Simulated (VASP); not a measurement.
**HWCl6: relaxation of cell and atoms with PBE**

The system is HWCl6.

```
H W Cl
1.0
     3.23685    1.86880    6.06294
    -3.23685    1.86880    6.06294
     0.00000   -3.73759    6.06294
H W Cl
1 1 6
Direct
  0.50000 0.50000 0.50000
  0.00000 0.00000 0.00000
  0.75772 0.10442 0.38010
  0.38010 0.75772 0.10442
  0.89558 0.61990 0.24228
  0.61990 0.24228 0.89558
  0.24228 0.89558 0.61990
  0.10442 0.38010 0.75772
```

The cell was built by a generator and needn't be a form met in nature.

```yaml
Program: VASP 6.6.1
Task: relaxation of cell and atoms
Functional: PBE
Potentials_or_basis: VASP PAW PBE potentials, release 64 (H, W_sv, Cl)
Cutoff: 520 eV
k_mesh: 3 × 3 × 3
Occupations: gaussian, width 0.15 eV
Spin: no spin polarisation
Further_INCAR_settings: PREC = Normal; ALGO = Fast; EDIFF = 0.0001; IBRION = 2; EDIFFG = -0.08; NSW = 24; ISIF = 3
```

```yaml
Relaxed_volume: 23.36 Å³/atom
Relaxed_cell: a = 6.637 Å, b = 6.637 Å, c = 6.637 Å, α = 55.87°, β = 55.87°, γ = 55.87°
Space_group_after_relaxing_to_0.05_Å: R-3 (No. 148)
Energy_gained_by_relaxing: 175.1 meV/atom
Ionic_steps: 11
Pressure_after_relaxing: -0.2 GPa
Largest_force_after_relaxing: 0.042 eV/Å
Band_gap_on_the_k_mesh: none (metal or under the smearing width)
```

Forces in eV/Å, atoms in the order of the input:
```
H    0.000  0.000  0.000
W    0.000  0.000  0.000
Cl   0.018  0.010 -0.037
Cl  -0.018  0.010 -0.037
Cl   0.000  0.020  0.037
Cl   0.018 -0.010  0.037
Cl  -0.018 -0.010  0.037
Cl   0.000 -0.020 -0.037
```

Stress tensor (GPa, compression positive):
```
 0.00  0.00  0.00
 0.00  0.00  0.00
 0.00  0.00 -0.55
```

The path:
| step | energy change (eV) | largest force (eV/Å) | pressure (GPa) | volume (Å³) |
| --- | --- | --- | --- | --- |
| 1 | 0.0000 | 2.0105 | -8.56 | 220.05 |
| 2 | -0.8632 | 1.9843 | 8.47 | 176.47 |
| 3 | -1.3751 | 0.0412 | -0.25 | 190.72 |
| 4 | -1.3758 | 0.0562 | -0.07 | 190.16 |
| 5 | -1.3750 | 0.1122 | 0.21 | 189.59 |
| 6 | -1.3844 | 0.1129 | 0.24 | 189.21 |
| 7 | -1.3899 | 0.1349 | 0.19 | 188.52 |
| 8 | -1.3919 | 0.1242 | -0.45 | 189.40 |
| 9 | -1.3925 | 0.0959 | -0.32 | 189.12 |
| 10 | -1.3961 | 0.0811 | -0.37 | 188.56 |
| 11 | -1.4007 | 0.0419 | -0.18 | 186.89 |

Final structure:
```xyz
8
Lattice="3.1089 1.7949 5.5819 -3.1089 1.7949 5.5819 0.0000 -3.5899 5.5819" Properties=species:S:1:pos:R:3 pbc="T T T"
H     0.0000    0.0000    8.3728
W     3.1089    1.7949    5.5819
Cl    2.0635    0.2195    6.9307
Cl   -1.2219    1.6773    6.9307
Cl    0.8417    1.8968    9.8149
Cl    1.2219   -1.6773    9.8149
Cl   -2.0635   -0.2195    9.8149
Cl   -0.8417   -1.8968    6.9307
```

Levels at points of the mesh, in eV from the Fermi level:
```
           k point  band 25  band 26  band 27  band 28  band 29  band 30  band 31  band 32
(0.00, 0.00, 0.00)    -1.74    -1.71    -1.71    -1.63     0.11     0.54     0.54     0.76
```

Wall time 3.3 min on 1 thread of Intel(R) Xeon(R) Platinum 8259CL CPU @ 2.50GHz (Skylake/Cascade Lake), with other jobs on the host, peak memory 0.27 GiB.

Caveat: the k mesh is coarse (spacing up to 0.39 Å⁻¹), so the values aren't converged; the volume moved by over 15 % at a fixed basis, so the end points are rough; an odd number of electrons without spin polarisation forces a metal; a magnetic or distorted state may lie lower; the relaxation stopped at a loose force limit of 0.08 eV/Å, so its end isn't a converged minimum. Spin-orbit coupling is left out, which matters for the levels of W.
